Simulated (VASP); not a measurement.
Cost and result of VASP (PAW) for the lattice constant a of VN (rock salt). Static lattice. The cost counts the five points of the equation of state, each on the mesh and cut-off of its row, so the ratios hold those differences too. With PBE it took about 2 core-minutes. Times come from single runs on busy shared machines, so they are rough: good to a factor of about 2.

```csv
level,k-mesh,cut-off (eV),lattice constant a (Å),cost over PBE
LDA,15×15×15,520,___,within a factor of 2
PBEsol,15×15×15,520,4.077,within a factor of 2
PBE,15×15×15,520,4.121,reference
r2SCAN,15×15×15,520,___,___
```

What belongs in the gaps?

- LDA, lattice constant a (Å): 4.048
- r2SCAN, lattice constant a (Å): 4.107
- r2SCAN, cost over PBE: about 6 times

Left out are levels that failed, ran on another kind of processor or have no fit band path; at most nine are shown.

The compound is VN in the rock salt structure, which distorts at low temperature.
